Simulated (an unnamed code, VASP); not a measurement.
# Si3Ge5O16 (amorphous 38SiO2-62GeO2 (mol %)): VASP beside the unnamed code, part 2 of 2

Wanted: the spread between two codes on one cell, functional and k mesh. Of the first pair: The structure shown is the start of the unnamed-code relaxation below; VASP solves that cell, so the two are compared at the walk's first step.

VASP 6.6.1 and the unnamed code.

So far. Step 3 (VASP: single point, PBE, start cell, pair 1): The run ends at a pressure of 5.97 GPa, with forces up to 3.1 eV/Å.

## Step 6: VASP: single point, PBE, relaxed cell, pair 2

Level of this step: PBE; plane waves and PAW (Si, Ge_d, O) (VASP).

The same cell, functional, mesh and smearing now go to VASP, with its own data sets.

Input file INCAR:

```
SYSTEM = Si3Ge5O16
PREC = Accurate
ENCUT = 600
EDIFF = 1E-06
NELM = 120
ISMEAR = -1
SIGMA = 0.025
LREAL = Auto
ALGO = Normal
GGA = PE
NBANDS = 424
LORBIT = 11
LWAVE = .FALSE.
LCHARG = .FALSE.
ISIF = 2
LASPH = .TRUE.
GGA_COMPAT = .FALSE.
EFERMI = MIDGAP
NCORE = 2
```

Input file POSCAR:

```
Si3Ge5O16
1.0
   10.9524170000     -0.2855940000      0.2322370000
   -0.2855940000     11.5913430000     -0.0262410000
    0.2322370000     -0.0262410000     11.5398990000
Si Ge O
12 20 64
Direct
    0.5504700000      0.6527700000      0.8855400000
    0.8609900000      0.3375400000      0.7432900000
    0.6675100000      0.4658400000      0.0550400000
    0.1968200000      0.5605200000      0.6640700000
    0.5931600000      0.3316200000      0.6296300000
    0.3456100000      0.3675000000      0.7806400000
    0.1033100000      0.1870500000      0.3222500000
    0.6844600000      0.9932100000      0.9852100000
    0.9534700000      0.5779400000      0.8267600000
    0.8028100000      0.2455600000      0.9818500000
    0.4769400000      0.2926600000      0.1733600000
    0.1264000000      0.2487400000      0.6787000000
    0.1049800000      0.8122100000      0.1629200000
    0.2809600000      0.4103400000      0.0462500000
    0.4379800000      0.0500500000      0.0499400000
    0.1895200000      0.9403500000      0.3997900000
    0.3563900000      0.6827700000      0.0906000000
    0.1514400000      0.9950700000      0.9495200000
    0.6520800000      0.7275800000      0.3767500000
    0.0595800000      0.2241400000      0.0574600000
    0.1955400000      0.9975500000      0.6743900000
    0.7975800000      0.8147400000      0.8196700000
    0.4993100000      0.5197500000      0.4630800000
    0.2227800000      0.3942700000      0.4628300000
    0.4214200000      0.7007400000      0.6575200000
    0.8411900000      0.0601200000      0.3463000000
    0.4744900000      0.9843500000      0.5906600000
    0.4390300000      0.8587600000      0.2694400000
    0.9020100000      0.6336300000      0.0833600000
    0.7427100000      0.9011700000      0.5659600000
[... 60 atom lines left out ...]
    0.1175700000      0.1651000000      0.1822700000
    0.2701800000      0.5524400000      0.1005900000
    0.3163100000      0.8531000000      0.3737700000
    0.3371200000      0.3332900000      0.1614500000
    0.7298800000      0.1249300000      0.0136700000
    0.9075500000      0.2637700000      0.0780300000
```

Input file KPOINTS:

```
Automatic mesh
0
Gamma
1 1 1
0 0 0
```

Potentials, in the order of the species: Si, Ge_d and O (PBE family, release 64).

Command:

```
$ mpirun -np 8 vasp_gam
```

Log:

```text
[... set-up lines as in an earlier step ...]
 entering main loop
       N       E                     dE             d eps       ncg     rms          rms(c)
DAV:   1     0.239355752981E+05    0.23936E+05   -0.26321E+05  1168   0.415E+03
DAV:   2     0.527158268779E+04   -0.18664E+05   -0.17577E+05   872   0.124E+03
DAV:   3     0.565058402179E+01   -0.52659E+04   -0.49706E+04   936   0.401E+02
DAV:   4    -0.718690879781E+03   -0.72434E+03   -0.71079E+03   976   0.170E+02
[...]
DAV:  18    -0.661381065847E+03    0.57254E-05   -0.18469E-05  1192   0.313E-02    0.477E-03
DAV:  19    -0.661381065445E+03    0.40210E-06   -0.10404E-05   840   0.137E-02    0.291E-03
DAV:  20    -0.661381065564E+03   -0.11937E-06   -0.29879E-06   680   0.119E-02
   1 F= -.66138107E+03 E0= -.66138107E+03  d E =0.000000E+00
```

Parts of OUTCAR (step 6):

```text
  Total       -3.2032310     -2.7990131     -2.9169374     -0.0363594      0.0982914      0.1595501
  in kB       -3.5068638     -3.0643303     -3.1934326     -0.0398059      0.1076084      0.1746738
  external PRESSURE =      -3.2548756 kB  Pullay stress =       0.0000000 kB

 POSITION                                       TOTAL-FORCE (eV/Angst)
 -----------------------------------------------------------------------------------
      6.04820      7.38603     10.32975         0.009814     -0.015485      0.002340
      9.50614      3.64714      8.76859        -0.017440     -0.018830     -0.046120
      7.19059      5.20763      0.77795        -0.022361      0.014698     -0.010788
[...]
0.89682      6.44745      8.70266        -0.007015     -0.000937     -0.002181
     10.53816      1.65386      4.42758        -0.056515     -0.049483     -0.004322
      6.11863      9.74573      4.14821        -0.010154     -0.017395     -0.007019
      2.81172      7.91242      7.84009         0.054354      0.033874      0.004384
      1.15182      1.23807      7.82364         0.031647     -0.063107      0.001286
      4.43902     11.31673      2.26873         0.007962     -0.024408     -0.015414
      2.14902      1.01300      4.43794         0.003214     -0.053242      0.012692
      9.87961      7.90162      9.52577        -0.051544      0.044835      0.011955
      5.38632      2.69204      3.61959         0.043883     -0.049962      0.044105
      5.13587      0.28097      5.23246         0.011317      0.005135     -0.002631
[...]
-----------------------------------------------------------------------------------
    total drift:                               -0.005886     -0.000783      0.005066

  FREE ENERGIE OF THE ION-ELECTRON SYSTEM (eV)
  ---------------------------------------------------
  free  energy   TOTEN  =      -661.3810655645 eV

  energy  without entropy=     -661.3810655645  energy(sigma->0) =     -661.38106556

[... 3 further parts left out ...]
[key lines of the parts left out:]
E-fermi :   1.4961
```

The run ends at a pressure of -0.33 GPa, with forces up to 0.090 eV/Å.

## Step 7: Comparison

What differs besides the data sets and the points named for the pairs above, as far as they apply: the cutoff is 420 eV in the unnamed code and 600 eV in VASP (PREC = Accurate, projectors in real space). Total energies have different zeros and are not compared.

Compared:

| quantity | unnamed code | VASP | difference |
| --- | --- | --- | --- |
| pressure (GPa) | 0.00 | -0.33 | +0.33 |
| gap on the k mesh (eV) | 3.251 | 3.227 | +0.025 |

Forces on 7 of the 96 atoms, those with the largest forces and the largest differences (eV/Å; atoms numbered as in POSCAR):

| atom | unnamed code x, y, z | VASP x, y, z |
| --- | --- | --- |
| Ge30 | 0.002, -0.001, 0.002 | 0.075, 0.000, 0.031 |
| O44 | 0.001, 0.001, -0.002 | 0.044, -0.050, 0.044 |
| O56 | 0.000, 0.002, -0.002 | 0.082, 0.027, -0.025 |
| O58 | -0.003, 0.000, 0.001 | -0.044, -0.012, 0.069 |
| O60 | 0.000, 0.000, -0.001 | 0.011, 0.058, -0.054 |
| O72 | 0.001, -0.001, -0.002 | -0.043, 0.037, -0.050 |
| O88 | -0.001, -0.001, -0.001 | -0.004, -0.039, -0.081 |

The forces differ by 26 meV/Å r.m.s., where the r.m.s. force is 0.002 eV/Å in the unnamed code and 0.026 eV/Å in VASP: the atoms lie near their places of rest in the unnamed code, so a percentage would say little (all taken over all components). A gap on the mesh is an upper bound, since the band edges may lie between its points.

## Step 8: What came out

- r.m.s. force difference (single point, PBE, start cell, pair 1): 4.2 % of the r.m.s. force
- r.m.s. force difference (single point, PBE, relaxed cell, pair 2): 26 meV/Å

The r.m.s. force difference is 26 meV/Å (single point, PBE, relaxed cell, pair 2), beyond the 12 meV/Å picked in this series as the mark of a large difference. What causes the difference of the single point, PBE, start cell, pair 1 pair stays open here. What causes the difference of the single point, PBE, relaxed cell, pair 2 pair stays open here. Such differences can come from data sets, numerical settings and the points named under the comparisons, not from the functional's error against experiment.

[Lines on the potential files, build, host, timing and source positions are cut from VASP's logs without a mark.]

[Logs are printed without paths, hosts, clocks, repeated set-up lines and the standing remarks that a program may print on its own settings, such as how far it seeks lower states.]

[Hosts, paths, dates, database ids (printed as entryN), source tags and the programs' standing remarks are cut or masked in the printed files.]

[VASP runs that did not converge can be left out without a line of their own.]
